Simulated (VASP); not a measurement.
# MnPtF6 (P1) in VASP: single point with PBE

Aim: the single point of MnPtF6 with PBE.

Program: VASP 6.6.1. These are calculated values, not measurements. Logs are shortened: lines on timing, memory, paths and dates and some standing lists are left out, and cuts for length are marked.

## (1) The cell of the first run

The typed cell holds 8 atoms: a = 5.097 Å, b = 5.127 Å, c = 5.635 Å, α = 117.13°, β = 89.04°, γ = 120.78°.

## (2) Single point, PBE

Input file POSCAR:

```
MnPtF6
1.0
    5.0967770000     -0.0434240000      0.0236730000
   -2.5859950000      4.4267230000     -0.0112480000
    0.0471310000     -2.9360370000      4.8097850000
F Pt Mn
6 1 1
Direct
    0.2599350000      0.8928870000      0.7283250000
    0.8738670000      0.1018550000      0.7677940000
    0.6084930000      0.4384630000      0.7540820000
    0.7617940000      0.0898420000      0.2316900000
    0.1586410000      0.9044850000      0.2458970000
    0.3059820000      0.4987000000      0.2685610000
    0.9696500000      0.9649290000      0.9562370000
    0.4891770000      0.9880170000      0.5095700000
```

Input file INCAR.step1:

```
SYSTEM = MnPtF6
PREC = Accurate
ENCUT = 520
EDIFF = 1E-7
ISMEAR = 0
SIGMA = 0.0313
LREAL = .FALSE.
LASPH = .TRUE.
NELM = 100
ALGO = Normal
ISIF = 2
LWAVE = .FALSE.
LCHARG = .TRUE.
LMAXMIX = 4
GGA = PE
NBANDS = 42
```

Input file KPOINTS.step1:

```
Automatic mesh
0
Gamma
  4 5 4
  0 0.5 0
```

Input file INCAR.step2:

```
SYSTEM = MnPtF6
PREC = Accurate
ENCUT = 520
EDIFF = 1E-7
ISMEAR = -5
SIGMA = 0.0313
LREAL = .FALSE.
LASPH = .TRUE.
NELM = 100
ALGO = Normal
ISIF = 2
LWAVE = .FALSE.
LCHARG = .FALSE.
LMAXMIX = 4
GGA = PE
LORBIT = 10
NBANDS = 42
NEDOS = 2001
ICHARG = 11
```

Input file KPOINTS.step2:

```
Automatic mesh
0
G
  6 8 6
  0 0 0
```

Potentials or basis: VASP PAW PBE potentials, release 64 (F, Pt, Mn_pv).

Run with:

```sh
cat potpaw_PBE.64/F/POTCAR potpaw_PBE.64/Pt/POTCAR potpaw_PBE.64/Mn_pv/POTCAR > POTCAR
cp INCAR.step1 INCAR
cp KPOINTS.step1 KPOINTS
mpirun -np 1 vasp_std > vasp.out
cp INCAR.step2 INCAR
cp KPOINTS.step2 KPOINTS
mpirun -np 1 vasp_std > vasp.out
```

OUTCAR:

```text
SYSTEM = MnPtF6
   PREC = Accurate
   ENCUT = 520
   EDIFF = 1E-7
   ISMEAR = -5
   LREAL = .FALSE.
   LASPH = .TRUE.
   NELM = 100
   ISIF = 2
   GGA = PE
   LORBIT = 10
   ICHARG = 11

 ion  position               nearest neighbor table
   1  0.260  0.893  0.728-   8 1.74   7 2.01
   2  0.874  0.102  0.768-   7 1.70   8 2.11
   3  0.608  0.438  0.754-   8 1.81   7 2.04
   4  0.762  0.090  0.232-   7 1.92   8 2.14
   5  0.159  0.904  0.246-   8 2.00   7 2.12
   6  0.306  0.499  0.269-   8 1.88   7 2.11
   7  0.970  0.965  0.956-   2 1.70   4 1.92   1 2.01   3 2.04   6 2.11   5 2.12
   8  0.489  0.988  0.510-   1 1.74   3 1.81   6 1.88   5 2.00   2 2.11   4 2.14

  LATTYP: Found a triclinic cell.
 ALAT       =    11.7504952261
 B/A-ratio  =     0.6520190236
 C/A-ratio  =     0.4298954144
 COS(alpha) =     0.0021854348
 COS(beta)  =     0.2189316520
 COS(gamma) =     0.9468832982

  Lattice vectors:

 A1 = (   7.7299030000,  -7.4061840000,   4.8447060000)
 A2 = (   5.1439080000,  -2.9794610000,   4.8334580000)
 A3 = (  -2.5107820000,  -4.3832990000,  -0.0124250000)

Analysis of symmetry for initial positions (statically):
=====================================================================
 Subroutine PRICEL returns:
 Original cell was already a primitive cell.

 Routine SETGRP: Setting up the symmetry group for a
 triclinic supercell.

 Subroutine GETGRP returns: Found  1 space group operations
 (whereof  1 operations were pure point group operations)
 out of a pool of  2 trial point group operations.

The static configuration has the point symmetry C_1 .

Analysis of symmetry for dynamics (positions and initial velocities):
=====================================================================
 Subroutine PRICEL returns:
 Original cell was already a primitive cell.

 Routine SETGRP: Setting up the symmetry group for a
 triclinic supercell.

 Subroutine GETGRP returns: Found  1 space group operations
 (whereof  1 operations were pure point group operations)
 out of a pool of  2 trial point group operations.

The dynamic configuration has the point symmetry C_1 .

 Subroutine INISYM returns: Found  1 space group operations
 (whereof  1 operations are pure point group operations),
 and found     1 'primitive' translations

----------------------------------------------------------------------------------------

                                     Primitive cell

  volume of cell :     107.9849

  direct lattice vectors                    reciprocal lattice vectors
     5.096777000 -0.043424000  0.023673000     0.196866132  0.115178647  0.068379412
    -2.585995000  4.426723000 -0.011248000     0.001290508  0.227006695  0.138559049
     0.047131000 -2.936037000  4.809785000    -0.000965926 -0.000036021  0.207896978

  length of vectors
     5.097016955  5.126731237  5.635296473     0.238113709  0.265955476  0.207899225

  position of ions in fractional coordinates (direct lattice)
     0.259935000  0.892887000  0.728325000
     0.873867000  0.101855000  0.767794000
     0.608493000  0.438463000  0.754082000
     0.761794000  0.089842000  0.231690000
     0.158641000  0.904485000  0.245897000
     0.305982000  0.498700000  0.268561000
     0.969650000  0.964929000  0.956237000
     0.489177000  0.988017000  0.509570000

  ion indices of the primitive-cell ions
   primitive index   ion index
                 1           1
                 2           2
                 3           3
                 4           4
                 5           5
                 6           6
                 7           7
                 8           8

----------------------------------------------------------------------------------------

 KPOINTS: Automatic mesh

Automatic generation of k-mesh.
 Grid dimensions read from file:
 generate k-points for:    6    8    6

 Generating k-lattice:

  Cartesian coordinates                     Fractional coordinates (reciprocal lattice)
     0.032811022  0.019196441  0.011396569     0.166666667  0.000000000  0.000000000
     0.000161313  0.028375837  0.017319881     0.000000000  0.125000000  0.000000000
    -0.000160988 -0.000006003  0.034649496    -0.000000000  0.000000000  0.166666667

  Length of vectors
     0.039685618  0.033244434  0.034649871

  Shift w.r.t. Gamma in fractional coordinates (k-lattice)
     0.000000000  0.000000000  0.000000000

 TETIRR: Found    864 inequivalent tetrahedra from     1728

 Subroutine IBZKPT returns following result:
 ===========================================

 Found    148 irreducible k-points:

 Following reciprocal coordinates:
            Coordinates               Weight
  0.000000  0.000000  0.000000      1.000000
  0.166667  0.000000  0.000000      2.000000
  0.333333  0.000000  0.000000      2.000000
  0.500000  0.000000  0.000000      1.000000
 -0.000000  0.125000  0.000000      2.000000
  0.166667  0.125000  0.000000      2.000000
[... 16 lines left out ...]
 -0.000000  0.500000  0.000000      1.000000
  0.166667  0.500000 -0.000000      2.000000
 [... further k-points ...]
   k-points           NKPTS =    148   k-points in BZ     NKDIM =    148   number of bands    NBANDS=     42
   number of dos      NEDOS =   2001   number of ions     NIONS =      8
   total plane-waves  NPLWV =  67200
   dimension x,y,z NGX =    40 NGY =   40 NGZ =   42
   dimension x,y,z NGXF=    80 NGYF=   80 NGZF=   84
   ions per type =               6   1   1
   NGX,Y,Z   is equivalent  to a cutoff of  13.05, 12.97, 12.39 a.u.
   NGXF,Y,Z  is equivalent  to a cutoff of  26.09, 25.94, 24.78 a.u.
 SYSTEM =  MnPtF6
   PREC   = accura    normal or accurate (medium, high low for compatibility)
   ISTART =      0    job   : 0-new  1-cont  2-samecut
   ICHARG =     11    charge: 1-file 2-atom 10-const
   ISPIN  =      1    spin polarized calculation?
   LNONCOLLINEAR =      F non collinear calculations
   LSORBIT =      F    spin-orbit coupling
   LASPH  =      T    aspherical Exc in radial PAW
   ENCUT  =  520.0 eV  38.22 Ry    6.18 a.u.   9.48  9.53 10.48*2*pi/ulx,y,z
   NELM   =    100;   NELMIN=  2; NELMDL=  0     # of ELM steps
   EDIFF  = 0.1E-06   stopping-criterion for ELM
   LREAL  =      F    real-space projection
   EDIFFG = 0.1E-05   stopping-criterion for IOM
   NSW    =      0    number of steps for IOM
   IBRION =     -1    ionic relax: 0-MD 1-quasi-New 2-CG
   NFREE  =      0    steps in history (QN), initial steepest desc. (CG)
   ISIF   =      2    stress and relaxation
   ISYM   =      2    0-nonsym 1-usesym 2-fastsym
   POTIM  = 0.5000    time-step for ionic-motion
   TEBEG  =    0.0;   TEEND  =   0.0 temperature during run
   PSTRESS=    0.0 pullay stress
   NELECT =      65.0000    total number of electrons
   NUPDOWN=      -1.0000    fix difference up-down
   EMIN   =  10.00;   EMAX   =-10.00  energy-range for DOS
   EFERMI =   0.00;   METHOD = LEGACY
   ISMEAR =    -5;   SIGMA  =   0.03  broadening in eV -4-tet -1-fermi 0-gaus
   EFERMI_NEDOS =   21; number of points for ismear=-14 and -15
   IALGO  =     38    algorithm
   IMIX   =      4    mixing-type and parameters
     AMIX     =   0.40;   BMIX     =  1.00
     AMIX_MAG =   1.60;   BMIX_MAG =  1.00
  volume/ion in A,a.u.               =      13.50        91.09
  Fermi-wavevector in a.u.,A,eV,Ry     =   1.382266  2.612104 25.996102  1.910660
  Thomas-Fermi vector in A             =   2.506973
   LORBIT       =     10    0 simple, 1 ext, 2 COOP (PROOUT), +10 PAW based schemes
   GGA     = PE    functional components
   LHFCALC =     F    Hartree Fock is set to
   AEXX    =    0.0000 exact exchange contribution
   IVDW    =     0    specifies the selected vdW correction
   LEPSILON=     F    determine dielectric tensor
   LRPA    =     F    only Hartree local field effects (RPA)
 non-spin polarized calculation
 Fermi weights with tetrahedron method with Bloechl corrections
  energy-cutoff  :      520.00
  volume of cell :      107.98
 maximum number of plane-waves:      2928
 NGX is ok and might be reduce to    40

 number of electron      65.0000013 magnetization

 Free energy of the ion-electron system (eV)
  ---------------------------------------------------
  ext. energy  EPLUGINS =         0.00000000
  ---------------------------------------------------
  free energy    TOTEN  =       -35.68305153 eV

  energy without entropy =      -35.68305153  energy(sigma->0) =      -35.68305153

 E-fermi :   1.8611     XC(G=0):  -9.3810

 val. band max:        1.8628839016   @ k =   0.1667   0.2500   0.3333
 cond. band min:       1.8588186425   @ k =   0.5000   0.2500   0.3333
 fundamental gap:     -0.0040652591
 Fermi energy:         1.8611348420

 k-point     1 :       0.0000    0.0000    0.0000
  band No.  band energies     occupation
      1     -46.9245      2.00000
      2     -46.7002      2.00000
      3     -46.4939      2.00000
      4     -23.7973      2.00000
      5     -23.0431      2.00000
      6     -22.5252      2.00000
[... 34 lines left out ...]
     41      12.8095      0.00000
     42      12.8676      0.00000

 k-point     2 :       0.1667    0.0000    0.0000
  band No.  band energies     occupation
      1     -46.9245      2.00000
      2     -46.7002      2.00000
      3     -46.4939      2.00000
      4     -23.7875      2.00000
      5     -23.0354      2.00000
      6     -22.5328      2.00000
[... 34 lines left out ...]
     41      12.3367      0.00000
     42      12.8804      0.00000

 k-point     3 :       0.3333    0.0000    0.0000
  band No.  band energies     occupation
      1     -46.9245      2.00000
      2     -46.7002      2.00000
      3     -46.4939      2.00000
      4     -23.7680      2.00000
      5     -23.0176      2.00000
      6     -22.5491      2.00000
[... 34 lines left out ...]
     41      12.4190      0.00000
     42      12.7434      0.00000

 k-point     4 :       0.5000    0.0000    0.0000
  band No.  band energies     occupation
      1     -46.9245      2.00000
      2     -46.7003      2.00000
      3     -46.4939      2.00000
      4     -23.7583      2.00000
      5     -23.0074      2.00000
      6     -22.5583      2.00000
[... 844 lines left out ...]
     41      11.8573      0.00000
     42      12.0391      0.00000

 k-point    23 :      -0.0000    0.5000    0.0000
  band No.  band energies     occupation
      1     -46.9245      2.00000
      2     -46.7003      2.00000
      3     -46.4939      2.00000
      4     -23.7704      2.00000
      5     -22.9906      2.00000
      6     -22.5737      2.00000
[... 34 lines left out ...]
     41      11.3379      0.00000
     42      11.9055      0.00000

 k-point    24 :       0.1667    0.5000   -0.0000
  band No.  band energies     occupation
      1     -46.9245      2.00000
      2     -46.7002      2.00000
      3     -46.4939      2.00000
      4     -23.7658      2.00000
      5     -23.0019      2.00000
      6     -22.5610      2.00000
[... 34 lines left out ...]
     41      11.3673      0.00000
     42      11.7524      0.00000

 [... further k-points ...]
[... 5 lines left out ...]
  --------------------------------------------------------------------------------------
  -------------------------------------------------------------------------------------
  Total        7.5887777     13.9868366      6.0840911     -3.3231286     -5.0245395     -0.3071580
  in kB      112.5951155    207.5234699     90.2699966    -49.3054438    -74.5493715     -4.5573206
  external PRESSURE =     136.7961940 kB  Pullay stress =       0.0000000 kB

 VOLUME and BASIS-vectors are now :
 -----------------------------------------------------------------------------
  energy-cutoff  :      520.00
  volume of cell :      107.98
      direct lattice vectors                 reciprocal lattice vectors
     5.096777000 -0.043424000  0.023673000     0.196866132  0.115178647  0.068379412
    -2.585995000  4.426723000 -0.011248000     0.001290508  0.227006695  0.138559049
     0.047131000 -2.936037000  4.809785000    -0.000965926 -0.000036021  0.207896978

 POSITION                                       TOTAL-FORCE (eV/Angst)
 -----------------------------------------------------------------------------------
     -0.94984      1.80289      3.49920        -0.437424     -2.111705      0.884692
      4.22670     -1.84133      3.71247        -5.970783      6.983161     -6.480126
      2.00303     -0.29948      3.63645        -0.380624     -0.036454     -0.472380
      3.66128     -0.31562      1.13140        -2.469272     -0.919132      1.715039
     -1.51885      3.27505      1.17629         0.048005     -0.277704      0.008995
      0.28254      1.40581      1.29335         1.018083      0.900289      0.745271
      2.49186      1.42182      4.61140         6.973269     -6.235618      6.993693
     -0.03776      2.85632      2.45139         1.218745      1.697164     -3.395185
 -----------------------------------------------------------------------------------
    total drift:                               -0.003980     -0.002788      0.003310

  FREE ENERGIE OF THE ION-ELECTRON SYSTEM (eV)
  ---------------------------------------------------
  free  energy   TOTEN  =       -35.6830515290 eV

  energy  without entropy=      -35.6830515290  energy(sigma->0) =      -35.68305153

 total charge

# of ion       s       p       d       tot
------------------------------------------
    1        1.742   4.362   0.000   6.104
    2        1.743   4.395   0.000   6.138
    3        1.746   4.329   0.000   6.074
    4        1.739   4.334   0.000   6.073
    5        1.733   4.326   0.000   6.059
    6        1.742   4.329   0.000   6.072
    7        0.569   0.729   8.033   9.330
    8        0.244   6.284   5.041  11.570
--------------------------------------------------
tot         11.257  33.088  13.074  57.419
```

Wall time 12 min (1 thread of Intel Xeon Platinum 8259CL at 2.50GHz (Skylake/Cascade Lake), shared host); peak memory 0.66 GiB.

Results:

```
Valence electrons inside the program's atomic spheres : F 6.10, 6.14, 6.07, 6.06 (each value once); Pt 9.33; Mn 11.57
```

Caveat: the k points lie up to 0.37 Å⁻¹ apart; spin-orbit coupling is left out, which moves the levels of the heavy elements; an odd number of electrons without spin polarisation forces a metal; a magnetic or distorted state may lie lower; the run has no spin polarisation; semilocal functionals often make such compounds metallic where correlation or magnetic order opens a gap, which also shifts bond lengths; tetrahedron occupations give inexact forces and stress in metals. Spin polarisation is off, so any magnetic state and its effect on volume and gap are missing.
